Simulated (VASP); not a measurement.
# CaScC3 (Pm-3m) in VASP: further runs

Runs on CaScC3. Level: PBE. Tasks: single point, relaxation of cell and atoms.

Everything below comes from runs of VASP 6.6.1. Logs are shortened: lines on timing, memory, paths and dates and some standing lists are left out, and cuts for length are marked.

## 1. The cell of the first run

It takes space group Pm-3m (No. 221, cubic). Conventional cell: a = 4.251 Å, b = 4.251 Å, c = 4.251 Å, α = 90.00°, β = 90.00°, γ = 90.00°. Ca (site symmetry m-3m) has 12 C at 3.01 Å as nearest neighbours. Sc (site symmetry m-3m) is surrounded by 6 C at 2.13 Å. Around C (site symmetry 4/mmm) lie 2 Sc at 2.13 Å.

The cell was built by a generator and needn't be a form met in nature.

## 2. Single point, PBE (species swapped into the RbCuBr3 type (Pm-3m, No. 221))

INCAR

```
SYSTEM = CaScC3
PREC = Accurate
ENCUT = 520
EDIFF = 1E-6
ISMEAR = 0
SIGMA = 0.1
LREAL = .False.
LASPH = .True.
NELM = 100
ALGO = Normal
ISIF = 2
LWAVE = .False.
LCHARG = .False.
GGA = PE
NBANDS = 24
```

KPOINTS

```
Automatic mesh
0
Gamma
  10 10 10
  0 0 0
```

POSCAR

```
CaScC3
1.0
    4.2507893151      0.0000000000      0.0000000000
    0.0000000000      4.2507893151      0.0000000000
    0.0000000000      0.0000000000      4.2507893151
Ca Sc C
1 1 3
Direct
    0.5000000000      0.5000000000      0.5000000000
    0.0000000000      0.0000000000      0.0000000000
    0.5000000000      0.0000000000      0.0000000000
    0.0000000000      0.5000000000      0.0000000000
    0.0000000000      0.0000000000      0.5000000000
```

Potentials or basis: VASP PAW PBE potentials, release 64 (Ca_sv, Sc_sv, C).

On the command line:

```bash
$ cat potpaw_PBE.64/Ca_sv/POTCAR potpaw_PBE.64/Sc_sv/POTCAR potpaw_PBE.64/C/POTCAR > POTCAR
$ mpirun -np 1 vasp_std > vasp.out
```

OUTCAR:

```text
SYSTEM = CaScC3
   PREC = Accurate
   ENCUT = 520
   EDIFF = 1E-6
   ISMEAR = 0
   LREAL = .False.
   LASPH = .True.
   NELM = 100
   ISIF = 2
   GGA = PE

 ion  position               nearest neighbor table
   1  0.500  0.500  0.500-
   2  0.000  0.000  0.000-   3 2.13   4 2.13   5 2.13   5 2.13   4 2.13   3 2.13
   3  0.500  0.000  0.000-   2 2.13   2 2.13
   4  0.000  0.500  0.000-   2 2.13   2 2.13
   5  0.000  0.000  0.500-   2 2.13   2 2.13

  LATTYP: Found a simple cubic cell.
 ALAT       =     4.2507893151

  Lattice vectors:

 A1 = (   4.2507893151,   0.0000000000,   0.0000000000)
 A2 = (   0.0000000000,   4.2507893151,   0.0000000000)
 A3 = (   0.0000000000,   0.0000000000,   4.2507893151)

Analysis of symmetry for initial positions (statically):
=====================================================================
 Subroutine PRICEL returns:
 Original cell was already a primitive cell.

 Routine SETGRP: Setting up the symmetry group for a
 simple cubic supercell.

 Subroutine GETGRP returns: Found 48 space group operations
 (whereof 48 operations were pure point group operations)
 out of a pool of 48 trial point group operations.

The static configuration has the point symmetry O_h .

Analysis of symmetry for dynamics (positions and initial velocities):
=====================================================================
 Subroutine PRICEL returns:
 Original cell was already a primitive cell.

 Routine SETGRP: Setting up the symmetry group for a
 simple cubic supercell.

 Subroutine GETGRP returns: Found 48 space group operations
 (whereof 48 operations were pure point group operations)
 out of a pool of 48 trial point group operations.

The dynamic configuration has the point symmetry O_h .

 Subroutine INISYM returns: Found 48 space group operations
 (whereof 48 operations are pure point group operations),
 and found     1 'primitive' translations

----------------------------------------------------------------------------------------

                                     Primitive cell

  volume of cell :      76.8084

  direct lattice vectors                    reciprocal lattice vectors
     4.250789315  0.000000000  0.000000000     0.235250427  0.000000000  0.000000000
     0.000000000  4.250789315  0.000000000     0.000000000  0.235250427  0.000000000
     0.000000000  0.000000000  4.250789315     0.000000000  0.000000000  0.235250427

  length of vectors
     4.250789315  4.250789315  4.250789315     0.235250427  0.235250427  0.235250427

  position of ions in fractional coordinates (direct lattice)
     0.500000000  0.500000000  0.500000000
     0.000000000  0.000000000  0.000000000
     0.500000000  0.000000000  0.000000000
     0.000000000  0.500000000  0.000000000
     0.000000000  0.000000000  0.500000000

  ion indices of the primitive-cell ions
   primitive index   ion index
                 1           1
                 2           2
                 3           3
                 4           4
                 5           5

----------------------------------------------------------------------------------------

 KPOINTS: Automatic mesh

Automatic generation of k-mesh.
 Grid dimensions read from file:
 generate k-points for:   10   10   10

 Generating k-lattice:

  Cartesian coordinates                     Fractional coordinates (reciprocal lattice)
     0.023525043  0.000000000  0.000000000     0.100000000  0.000000000  0.000000000
     0.000000000  0.023525043  0.000000000     0.000000000  0.100000000  0.000000000
     0.000000000  0.000000000  0.023525043     0.000000000  0.000000000  0.100000000

  Length of vectors
     0.023525043  0.023525043  0.023525043

  Shift w.r.t. Gamma in fractional coordinates (k-lattice)
     0.000000000  0.000000000  0.000000000

 Subroutine IBZKPT returns following result:
 ===========================================

 Found     56 irreducible k-points:

 Following reciprocal coordinates:
            Coordinates               Weight
  0.000000  0.000000  0.000000      1.000000
  0.100000  0.000000  0.000000      6.000000
  0.200000  0.000000  0.000000      6.000000
  0.300000  0.000000  0.000000      6.000000
  0.400000  0.000000  0.000000      6.000000
  0.500000  0.000000  0.000000      3.000000
[... 16 lines left out ...]
  0.200000  0.100000  0.100000     24.000000
  0.300000  0.100000  0.100000     24.000000
 [... further k-points ...]
   k-points           NKPTS =     56   k-points in BZ     NKDIM =     56   number of bands    NBANDS=     24
   number of dos      NEDOS =    301   number of ions     NIONS =      5
   total plane-waves  NPLWV =  32768
   dimension x,y,z NGX =    32 NGY =   32 NGZ =   32
   dimension x,y,z NGXF=    64 NGYF=   64 NGZF=   64
   ions per type =               1   1   3
   NGX,Y,Z   is equivalent  to a cutoff of  12.52, 12.52, 12.52 a.u.
   NGXF,Y,Z  is equivalent  to a cutoff of  25.03, 25.03, 25.03 a.u.
 SYSTEM =  CaScC3
   PREC   = accura    normal or accurate (medium, high low for compatibility)
   ISTART =      0    job   : 0-new  1-cont  2-samecut
   ICHARG =      2    charge: 1-file 2-atom 10-const
   ISPIN  =      1    spin polarized calculation?
   LNONCOLLINEAR =      F non collinear calculations
   LSORBIT =      F    spin-orbit coupling
   LASPH  =      T    aspherical Exc in radial PAW
   ENCUT  =  520.0 eV  38.22 Ry    6.18 a.u.   7.90  7.90  7.90*2*pi/ulx,y,z
   NELM   =    100;   NELMIN=  2; NELMDL= -5     # of ELM steps
   EDIFF  = 0.1E-05   stopping-criterion for ELM
   LREAL  =      F    real-space projection
   EDIFFG = 0.1E-04   stopping-criterion for IOM
   NSW    =      0    number of steps for IOM
   IBRION =     -1    ionic relax: 0-MD 1-quasi-New 2-CG
   NFREE  =      0    steps in history (QN), initial steepest desc. (CG)
   ISIF   =      2    stress and relaxation
   ISYM   =      2    0-nonsym 1-usesym 2-fastsym
   POTIM  = 0.5000    time-step for ionic-motion
   TEBEG  =    0.0;   TEEND  =   0.0 temperature during run
   PSTRESS=    0.0 pullay stress
   NELECT =      33.0000    total number of electrons
   NUPDOWN=      -1.0000    fix difference up-down
   EMIN   =  10.00;   EMAX   =-10.00  energy-range for DOS
   EFERMI =   0.00;   METHOD = LEGACY
   ISMEAR =     0;   SIGMA  =   0.10  broadening in eV -4-tet -1-fermi 0-gaus
   EFERMI_NEDOS =   21; number of points for ismear=-14 and -15
   IALGO  =     38    algorithm
   IMIX   =      4    mixing-type and parameters
     AMIX     =   0.40;   BMIX     =  1.00
     AMIX_MAG =   1.60;   BMIX_MAG =  1.00
  volume/ion in A,a.u.               =      15.36       103.67
  Fermi-wavevector in a.u.,A,eV,Ry     =   1.235312  2.334401 20.762423  1.525995
  Thomas-Fermi vector in A             =   2.369966
   LORBIT       =      0    0 simple, 1 ext, 2 COOP (PROOUT), +10 PAW based schemes
   GGA     = PE    functional components
   LHFCALC =     F    Hartree Fock is set to
   AEXX    =    0.0000 exact exchange contribution
   IVDW    =     0    specifies the selected vdW correction
   LEPSILON=     F    determine dielectric tensor
   LRPA    =     F    only Hartree local field effects (RPA)
 non-spin polarized calculation
 Gauss-broadening in eV      SIGMA  =   0.10
  energy-cutoff  :      520.00
  volume of cell :       76.81
 maximum number of plane-waves:      2103
 NGX is ok and might be reduce to    32
   NGX = 15   NGY = 15   NGZ = 15

 number of electron      33.0000002 magnetization

 Free energy of the ion-electron system (eV)
  ---------------------------------------------------
  ext. energy  EPLUGINS =         0.00000000
  ---------------------------------------------------
  free energy    TOTEN  =       -28.45920933 eV

  energy without entropy =      -28.44305914  energy(sigma->0) =      -28.45113424

 E-fermi :   2.9066     XC(G=0): -10.1119

 val. band max:        2.8665661644   @ k =   0.4000   0.2000   0.2000
 cond. band min:       2.9114912106   @ k =   0.4000   0.4000   0.1000
 fundamental gap:      0.0449250463
 Fermi energy:         2.9066290255

 k-point     1 :       0.0000    0.0000    0.0000
  band No.  band energies     occupation
      1     -43.5960      2.00000
      2     -37.3591      2.00000
      3     -22.4672      2.00000
      4     -22.4672      2.00000
      5     -22.4672      2.00000
      6     -18.3356      2.00000
[... 16 lines left out ...]
     23       6.2123      0.00000
     24       6.7442      0.00000

 k-point     2 :       0.1000    0.0000    0.0000
  band No.  band energies     occupation
      1     -43.5960      2.00000
      2     -37.3589      2.00000
      3     -22.4708      2.00000
      4     -22.4668      2.00000
      5     -22.4668      2.00000
      6     -18.3398      2.00000
[... 16 lines left out ...]
     23       6.5583      0.00000
     24       6.8460      0.00000

 k-point     3 :       0.2000    0.0000    0.0000
  band No.  band energies     occupation
      1     -43.5958      2.00000
      2     -37.3585      2.00000
      3     -22.4803      2.00000
      4     -22.4658      2.00000
      5     -22.4658      2.00000
      6     -18.3508      2.00000
[... 16 lines left out ...]
     23       7.2816      0.00000
     24       7.2818      0.00000
[... 514 lines left out ...]
 k-point    23 :       0.2000    0.1000    0.1000
  band No.  band energies     occupation
      1     -43.5957      2.00000
      2     -37.3582      2.00000
      3     -22.4797      2.00000
      4     -22.4692      2.00000
      5     -22.4691      2.00000
      6     -18.3498      2.00000
[... 16 lines left out ...]
     23       7.0662      0.00000
     24       7.7944      0.00000

 k-point    24 :       0.3000    0.1000    0.1000
  band No.  band energies     occupation
      1     -43.5955      2.00000
      2     -37.3578      2.00000
      3     -22.4916      2.00000
      4     -22.4681      2.00000
      5     -22.4679      2.00000
      6     -18.3628      2.00000
[... 16 lines left out ...]
     23       7.6262      0.00000
     24       8.2343      0.00000

 [... further k-points ...]

------------------------ aborting loop because EDIFF is reached ----------------------------------------

  FORCE on cell =-STRESS in cart. coord.  units (eV):
  Direction    XX          YY          ZZ          XY          YZ          ZX
  --------------------------------------------------------------------------------------
  -------------------------------------------------------------------------------------
  Total        0.1160504      0.1160504      0.1160504      0.0000000     -0.0000000     -0.0000000
  in kB        2.4207425      2.4207425      2.4207425      0.0000000     -0.0000000     -0.0000000
  external PRESSURE =       2.4207425 kB  Pullay stress =       0.0000000 kB

 VOLUME and BASIS-vectors are now :
 -----------------------------------------------------------------------------
  energy-cutoff  :      520.00
  volume of cell :       76.81
      direct lattice vectors                 reciprocal lattice vectors
     4.250789315  0.000000000  0.000000000     0.235250427  0.000000000  0.000000000
     0.000000000  4.250789315  0.000000000     0.000000000  0.235250427  0.000000000
     0.000000000  0.000000000  4.250789315     0.000000000  0.000000000  0.235250427

 POSITION                                       TOTAL-FORCE (eV/Angst)
 -----------------------------------------------------------------------------------
      2.12539      2.12539      2.12539         0.000000      0.000000      0.000000
      0.00000      0.00000      0.00000         0.000000      0.000000      0.000000
      2.12539      0.00000      0.00000         0.000000      0.000000      0.000000
      0.00000      2.12539      0.00000         0.000000      0.000000      0.000000
      0.00000      0.00000      2.12539         0.000000      0.000000      0.000000
 -----------------------------------------------------------------------------------
    total drift:                                0.000000      0.000000     -0.000000

  FREE ENERGIE OF THE ION-ELECTRON SYSTEM (eV)
  ---------------------------------------------------
  free  energy   TOTEN  =       -28.4592093292 eV

  energy  without entropy=      -28.4430591423  energy(sigma->0) =      -28.45113424
```

It took 26 s on 1 thread of Intel Xeon 6975P-C (Granite Rapids), shared host; peak memory 0.25 GiB.

What came out:

* Free energy: -28.4592 eV
* Pressure: 0.2 GPa
* Band gap on the k mesh: none (metal or under the smearing width)

Levels at points of the mesh, in eV from the Fermi level:
| k point | band 14 | band 15 | band 16 | band 17 | band 18 | band 19 | band 20 | band 21 |
| --- | --- | --- | --- | --- | --- | --- | --- | --- |
| (0.00, 0.00, 0.00) | -1.54 | 0.75 | 0.75 | 0.75 | 2.13 | 2.13 | 2.13 | 3.31 |
| (0.50, 0.00, 0.00) | -1.18 | -0.92 | -0.92 | -0.91 | -0.56 | 1.73 | 1.73 | 3.97 |
| (0.50, 0.50, 0.00) | -1.46 | -1.23 | -1.23 | -0.23 | -0.23 | 0.61 | 2.08 | 4.90 |
| (0.50, 0.50, 0.50) | -3.04 | -2.82 | -1.43 | -1.43 | 2.32 | 2.32 | 2.32 | 5.15 |

## 3. Relaxation of cell and atoms, PBE (species swapped into the RbCuBr3 type (Pm-3m, No. 221))

INCAR

```
SYSTEM = CaScC3
ALGO = Fast
EDIFF = 1E-6
EDIFFG = -0.01
ENCUT = 600
GGA = PE
IBRION = 2
ISIF = 3
ISMEAR = 0
LASPH = .TRUE.
LCHARG = .FALSE.
LREAL = .FALSE.
LWAVE = .FALSE.
NELM = 100
NSW = 100
PREC = Accurate
SIGMA = 0.1
```

KPOINTS

```
k-points
0
G
  10 10 10
  0 0 0
```

POSCAR: that of step 2 with these lines changed.

```diff
@@ -2,5 +2,5 @@
 1.0
-    4.2507893151      0.0000000000      0.0000000000
-    0.0000000000      4.2507893151      0.0000000000
-    0.0000000000      0.0000000000      4.2507893151
+    4.2527829660      0.0000000000      0.0000000000
+    0.0000000000      4.2527829660      0.0000000000
+    0.0000000000      0.0000000000      4.2527829660
 Ca Sc C
```

Potentials or basis: VASP PAW PBE potentials, release 64 (Ca_sv, Sc_sv, C).

On the command line:

```bash
$ cat potpaw_PBE.64/Ca_sv/POTCAR potpaw_PBE.64/Sc_sv/POTCAR potpaw_PBE.64/C/POTCAR > POTCAR
$ mpirun -np 1 vasp_std > vasp.out
```

Run time: 2.2 min. Hardware: 1 thread of Intel Xeon 6975P-C (Granite Rapids), shared host; peak memory 0.29 GiB.

It converged, with:

| Item | Value |
| --- | --- |
| Free energy | -28.4602 eV |
| Relaxed volume | 15.41 Å³/atom |
| Relaxed cell | a = 4.255 Å, b = 4.255 Å, c = 4.255 Å, α = 90.00°, β = 90.00°, γ = 90.00° |
| Space group after relaxing (to 0.05 Å) | Pm-3m (No. 221) |
| Energy gained by relaxing | 0.0 meV/atom |
| Ionic steps | 2 |
| Pressure after relaxing | 0.0 GPa |
| Band gap on the k mesh | none (metal or under the smearing width) |

Final structure:
```
CELL_PARAMETERS angstrom
4.25491 0.00000 0.00000
0.00000 4.25491 0.00000
0.00000 0.00000 4.25491
ATOMIC_POSITIONS crystal
Ca 0.50000 0.50000 0.50000
Sc 0.00000 0.00000 0.00000
C 0.50000 0.00000 0.00000
C 0.00000 0.50000 0.00000
C 0.00000 0.00000 0.50000
```

Levels at points of the mesh, in eV from the Fermi level:
| k point | band 15 | band 16 | band 17 | band 18 | band 19 | band 20 |
| --- | --- | --- | --- | --- | --- | --- |
| (0.00, 0.00, 0.00) | 0.75 | 0.75 | 0.75 | 2.12 | 2.12 | 2.12 |
| (0.50, 0.00, 0.00) | -0.91 | -0.91 | -0.91 | -0.56 | 1.73 | 1.73 |
| (0.50, 0.50, 0.00) | -1.22 | -1.22 | -0.23 | -0.23 | 0.60 | 2.08 |
| (0.50, 0.50, 0.50) | -2.82 | -1.42 | -1.42 | 2.32 | 2.32 | 2.32 |

## 4. Single point, PBE (species swapped into the RbCuBr3 type (Pm-3m, No. 221))

INCAR

```
ALGO = Normal
EDIFF = 1E-6
ENCUT = 520
GGA = PE
ISIF = 2
ISMEAR = 0
LASPH = T
LCHARG = T
LELF = T
LREAL = F
LVHAR = T
LWAVE = F
NBANDS = 24
NELM = 100
PREC = Accurate
SIGMA = 0.1
```

KPOINTS

```
k-points
0
Gamma
  4 4 4
```

POSCAR: that of step 3 with these lines changed.

```diff
@@ -2,5 +2,5 @@
 1.0
-    4.2527829660      0.0000000000      0.0000000000
-    0.0000000000      4.2527829660      0.0000000000
-    0.0000000000      0.0000000000      4.2527829660
+    4.1129316500      0.0000000000      0.0000000000
+    0.0000000000      4.1129316500      0.0000000000
+    0.0000000000      0.0000000000      4.1129316500
 Ca Sc C
```

On the command line:

```bash
$ cat potpaw_PBE.64/Ca_sv/POTCAR potpaw_PBE.64/Sc_sv/POTCAR potpaw_PBE.64/C/POTCAR > POTCAR
$ mpirun -np 1 vasp_std > vasp.out
```

Wall time 7.7 s (1 thread of Intel Xeon 6975P-C (Granite Rapids), shared host); peak memory 0.18 GiB.

The run converged. Its results:

| Property | Result |
| --- | --- |
| Free energy | -28.2056 eV |
| Pressure | 10.8 GPa |
| Band gap on the k mesh | none (metal or under the smearing width) |

Levels at points of the mesh, in eV from the Fermi level:
```tsv
k point	band 13	band 14	band 15	band 16	band 17	band 18	band 19	band 20	band 21	band 22
(0.00, 0.00, 0.00)	-1.26	-1.26	1.04	1.04	1.04	2.74	2.74	2.74	3.66	3.66
(0.50, 0.00, 0.00)	-0.95	-0.95	-0.81	-0.81	-0.58	-0.46	2.31	2.31	4.40	5.40
(0.50, 0.50, 0.00)	-2.05	-1.36	-1.19	-1.19	0.06	0.06	1.21	2.54	5.51	6.19
(0.50, 0.50, 0.50)	-3.09	-3.09	-2.54	-1.32	-1.32	2.82	2.82	2.82	5.89	5.89
```

Caveat: the k mesh is coarse (spacing up to 0.38 Å⁻¹), so the values aren't converged.

## 5. The runs side by side

| task | cell | k mesh | cutoff (eV) | mesh quality | gap on the mesh (eV) | pressure (GPa) |
| --- | --- | --- | --- | --- | --- | --- |
| single point | species swapped into the RbCuBr3 type (Pm-3m, No. 221) | 10 × 10 × 10 | 520 | not flagged | none | 0.2 |
| relaxation of cell and atoms | relaxed from: species swapped into the RbCuBr3 type (Pm-3m, No. 221) | 10 × 10 × 10 | 600 | not flagged | none | 0.0 |
| single point | species swapped into the RbCuBr3 type (Pm-3m, No. 221) | 4 × 4 × 4 | 520 | coarse | none | 10.8 |

Alike in all rows: level PBE; potentials or basis VASP PAW PBE potentials, release 64 (Ca_sv, Sc_sv, C); no spin polarisation; smearing gaussian 0.1 eV.

Caveats: some runs use coarse meshes.

Absolute energies hang on the potentials; compare differences alone.
